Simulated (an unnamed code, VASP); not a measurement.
# AsP in two plane-wave programs

Aim: how closely do two programs agree when they are given the same cell, functional and k mesh? The cell is taken from a series of runs on this material, whose earlier steps may have relaxed, scaled, displaced or heated it; both programs get it as it stands.

Program: the unnamed code. Level of theory: plane waves, with VASP 6.6.1 beside it; HSE06. Results are calculated unless marked as measured.

### Step 1. Starting point

The cell holds 4 atoms: 2 P and 2 As. Cell: a = 3.534 Å, b = 3.534 Å, c = 32.200 Å, α = 90.0°, β = 90.0°, γ = 120.0°. Vacuum lies along c.

### Step 2. VASP: G0W0 gap, HSE06

Quasiparticle shifts depend on high empty states and on the cores, so they are the hardest test of two PAW sets.

Lines of VASP's logs that name or quote its potential files are left out.

The run reads the wave functions of an earlier VASP run, which isn't shown here.

INCAR

```
SYSTEM = AsP
PREC = Accurate
ENCUT = 300
ISMEAR = 0
SIGMA = 0.01
LREAL = .FALSE.
LHFCALC = .TRUE.
AEXX = 0.25
GGA = PE
HFSCREEN = 0.2
LASPH = .TRUE.
NBANDS = 306
PRECFOCK = Fast
ALGO = EVGW0
NELMGW = 1
ENCUTGW = 52
NOMEGA = 64
NBANDSGW = 18
LWAVE = .FALSE.
LCHARG = .FALSE.
```

POSCAR

```
AsP
1.0
    3.5337692791      0.0000000000      0.0000000000
   -1.7668846396      3.0603339668      0.0000000000
    0.0000000000      0.0000000000     32.2000000000
P As
2 2
Direct
    0.3333333333      0.6666666667      0.4690619358
    0.6666666667      0.3333333333      0.5701997513
    0.6666666667      0.3333333333      0.4298002487
    0.0000000000      0.0000000000      0.5311165236
```

KPOINTS

```
Automatic mesh
0
Gamma
3 3 1
0 0 0
```

PAW data sets: P_GW and As_GW (PBE family, release 64).

Run with:

```sh
export OMP_NUM_THREADS=3
mpirun -np 1 vasp_std
```

Numbers of over 12 decimals in the logs are rounded to 6 here.

Output:

```text
[banner, memory and clock lines left out]
running    1 mpi-ranks, on    1 nodes
 distrk:  each k-point on    1 cores,    1 groups
 distr:  one band on    1 cores,    1 groups
 Offloading initialized ...    1 GPUs detected
 POSCAR found type information on POSCAR P As
 POSCAR found :  2 types and       4 ions
|                                                                             |
|           W    W    AA    RRRRR   N    N  II  N    N   GGGG   !!!           |
|           W    W   A  A   R    R  NN   N  II  NN   N  G    G  !!!           |
|           W    W  A    A  R    R  N N  N  II  N N  N  G       !!!           |
|           W WW W  AAAAAA  RRRRR   N  N N  II  N  N N  G  GGG   !            |
|           WW  WW  A    A  R   R   N   NN  II  N   NN  G    G                |
|           W    W  A    A  R    R  N    N  II  N    N   GGGG   !!!           |
|                                                                             |
|     The default for ENCUTGWSOFT is different in this version of VASP.       |
|     please manually set ENCUTGWSOFT =52 in the INCAR file.                  |
|                                                                             |

 LDA part: xc-table for (Slater+PW92), standard interpolation
 found WAVECAR, reading the header
 POSCAR, INCAR and KPOINTS ok, starting setup
 FFT: planning ... GRIDC
 FFT: planning ... GRID_SOFT
 FFT: planning ... GRID
 reading WAVECAR
 the WAVECAR file was read successfully
 initial charge from wavefunction

 The Fermi energy was updated, please check that it is located mid-gap
 values below the HOMO (VB) or above the LUMO (CB) will cause erroneous energies
 E-fermi :  -1.8610

 calculate exact exchange contribution
 the WAVEDER file was read successfully
energies w=
    0.000    0.000    0.236    0.000    0.472    0.000    0.707    0.000
    0.940    0.000    1.172    0.000    1.400    0.000    1.627    0.000
    1.850    0.000    2.070    0.000    2.287    0.000    2.501    0.000
    2.712    0.000    2.921    0.000    3.127    0.000    3.330    0.000
    3.531    0.000    3.730    0.000    3.928    0.000    4.125    0.000
    4.322    0.000    4.518    0.000    4.714    0.000    4.911    0.000
    5.109    0.000    5.309    0.000    5.511    0.000    5.716    0.000
    5.924    0.000    6.137    0.000    6.355    0.000    6.578    0.000
    6.808    0.000    7.046    0.000    7.293    0.000    7.550    0.000
    7.819    0.000    8.101    0.000    8.398    0.000    8.713    0.000
    9.047    0.000    9.405    0.000    9.788    0.000   10.203    0.000
   10.652    0.000   11.142    0.000   11.682    0.000   12.278    0.000
   12.943    0.000   13.691    0.000   14.538    0.000   15.509    0.000
   16.633    0.000   17.950    0.000   19.518    0.000   21.415    0.000
   23.757    0.000   26.719    0.000   30.585    0.000   35.835    0.000
   43.364    0.000   55.041    0.000   75.551    0.000  120.860    0.000
 responsefunction array rank=     318
 LDA part: xc-table for (Slater+PW92), standard interpolation

 allocating  64 responsefunctions rank=   318
 shmem allocating  64 responsefunctions rank=   318
 response function shared by NCSHMEM nodes    1
 Doing            64  frequencies on each core in blocks of            64
NQ=   1    0.0000    0.0000    0.0000,
|.........|.........|.........|.........|.........|.........|.........|.........
 performed         86000 updates of chi_q(r,r)
 total number of BLAS operations         57.68 Gflops
NQ=   2    0.3333    0.0000    0.0000,
|.........|.........|.........|.........|.........|.........|.........|.........
 performed        238000 updates of chi_q(r,r)
 total number of BLAS operations        164.52 Gflops
NQ=   3    0.3333    0.3333    0.0000,
|.........|.........|.........|.........|.........|.........|.........|.........
 performed        346000 updates of chi_q(r,r)
 total number of BLAS operations        252.18 Gflops
 resolving degeneracies of screened two electron integrals

 calculate QP shifts <psi_nk| G(iteration)W_0 |psi_nk>: iteration 1
 entering main loop
```

From OUTCAR (step 2):

```text
ion  position               nearest neighbor table
   1  0.333  0.667  0.469-   3 2.40   3 2.40   3 2.40
   2  0.667  0.333  0.570-   4 2.40   4 2.40   4 2.40
   3  0.667  0.333  0.430-   1 2.40   1 2.40   1 2.40
   4  0.000  0.000  0.531-   2 2.40   2 2.40   2 2.40

  LATTYP: Found a hexagonal cell.
 ALAT       =     3.5337692791
 C/A-ratio  =     9.1120832903

 Subroutine GETGRP returns: Found  6 space group operations
 (whereof  6 operations were pure point group operations)

The static configuration has the point symmetry C_3v.

 Found      3 irreducible k-points:

   k-points           NKPTS =      3   k-points in BZ     NKDIM =      9   number of bands    NBANDS=    306

   dimension x,y,z NGX =    20 NGY =   20 NGZ =  192
   dimension x,y,z NGXF=    40 NGYF=   40 NGZF=  384

   ENCUT  =  300.0 eV  22.05 Ry    4.70 a.u.   4.99  4.99 45.48*2*pi/ulx,y,z

   NELECT =      20.0000    total number of electrons

  energy-cutoff  :      300.00
  volume of cell :      348.23
      direct lattice vectors                 reciprocal lattice vectors
     3.533769279  0.000000000  0.000000000     0.282983953  0.163380862 -0.000000000
    -1.766884640  3.060333967  0.000000000     0.000000000  0.326761723  0.000000000
     0.000000000  0.000000000 32.200000000     0.000000000 -0.000000000  0.031055901

 k-points in reciprocal lattice and weights: Automatic mesh
   0.00000000  0.00000000  0.00000000       0.111
   0.33333333  0.00000000  0.00000000       0.667
   0.33333333  0.33333333  0.00000000       0.222

 E-fermi :  -1.8610

 QP shifts <psi_nk| G(iteration)W_0 |psi_nk>: iteration 1
 for sc-GW calculations column KS-energies equals QP-energies in previous step
 and V_xc(KS)=  KS-energies - (<T + V_ion + V_H > + <T+V_H+V_ion>^1  + <V_x>^1)
 k-point   1 :       0.0000    0.0000    0.0000
  band No.  KS-energies  QP-energies   sigma(KS)   V_xc(KS)     V^pw_x(r,r')   Z            occupation Imag(sigma)
    ...
      7      -4.7261      -4.4768     -12.4229     -12.7221     -14.4353       0.8333       2.0000       0.0361
      8      -4.4264      -4.2104     -12.3830     -12.6425     -14.2748       0.8326       2.0000       0.0348
      9      -4.4264      -4.2104     -12.3830     -12.6425     -14.2748       0.8326       2.0000       0.0348
     10      -2.1439      -2.0348     -10.8482     -10.9762     -11.1572       0.8520       2.0000      -0.0121
     11      -1.1970      -0.5972     -10.1880     -10.9087      -6.9644       0.8323       0.0000      -0.0201
     12      -0.6182      -0.0469     -10.2299     -10.9169      -6.9919       0.8317       0.0000      -0.0265
     13      -0.6182      -0.0469     -10.2299     -10.9169      -6.9919       0.8317       0.0000      -0.0265
     14       0.7464       1.2518     -10.2027     -10.8127      -6.6131       0.8285       0.0000      -0.0573
    ...

 k-point   2 :       0.3333    0.0000    0.0000
  band No.  KS-energies  QP-energies   sigma(KS)   V_xc(KS)     V^pw_x(r,r')   Z            occupation Imag(sigma)
    ...
      7      -6.6233      -6.4340     -11.2710     -11.5005     -13.5466       0.8249       2.0000       0.0958
      8      -5.7108      -5.5295     -11.5353     -11.7560     -13.3832       0.8211       2.0000       0.0395
      9      -5.7037      -5.4932     -12.2114     -12.4656     -14.2841       0.8279       2.0000       0.0402
     10      -3.9338      -3.8347     -11.2640     -11.3823     -12.5963       0.8386       2.0000       0.0164
     11      -1.5781      -1.1525      -9.5004     -10.0051      -6.3312       0.8433       0.0000      -0.0200
     12       0.1507       0.4745      -9.3236      -9.7125      -5.6335       0.8323       0.0000      -0.0447
     13       0.4283       0.9590     -10.1578     -10.7967      -6.7462       0.8306       0.0000      -0.0330
     14       0.5011       0.8948      -9.7178     -10.1873      -6.2444       0.8383       0.0000      -0.0406
    ...

 k-point   3 :       0.3333    0.3333    0.0000
  band No.  KS-energies  QP-energies   sigma(KS)   V_xc(KS)     V^pw_x(r,r')   Z            occupation Imag(sigma)
    ...
      7      -6.9665      -6.7570     -11.3287     -11.5915     -13.8683       0.7973       2.0000       0.1181
      8      -6.1995      -6.0379     -11.5884     -11.7840     -13.4494       0.8266       2.0000       0.0391
      9      -6.0803      -5.9236     -11.3357     -11.5236     -13.0537       0.8331       2.0000       0.0336
     10      -5.1701      -5.0033     -11.6544     -11.8586     -13.6975       0.8164       2.0000       0.0383
     11      -0.2911       0.0860      -9.3083      -9.7576      -5.9839       0.8392       0.0000      -0.0283
     12      -0.1105       0.2370      -9.1955      -9.6091      -5.8095       0.8401       0.0000      -0.0283
     13       0.6565       1.0871      -9.8949     -10.4078      -6.6840       0.8395       0.0000      -0.0327
     14       2.7589       2.9826      -9.0349      -9.2975      -4.9432       0.8521       0.0000      -0.1418
    ...
```

(Continued in part 2 of 2.)

[Lines on the potential files, build, host, timing and source positions are cut from VASP's logs without a mark.]

[Logs are printed without paths, hosts, clocks, repeated set-up lines and the standing remarks that a program may print on its own settings, such as how far it seeks lower states.]

[Hosts, paths, dates, database ids (printed as entryN), source tags and the programs' standing remarks are cut or masked in the printed files.]

[VASP runs that did not converge can be left out without a line of their own.]
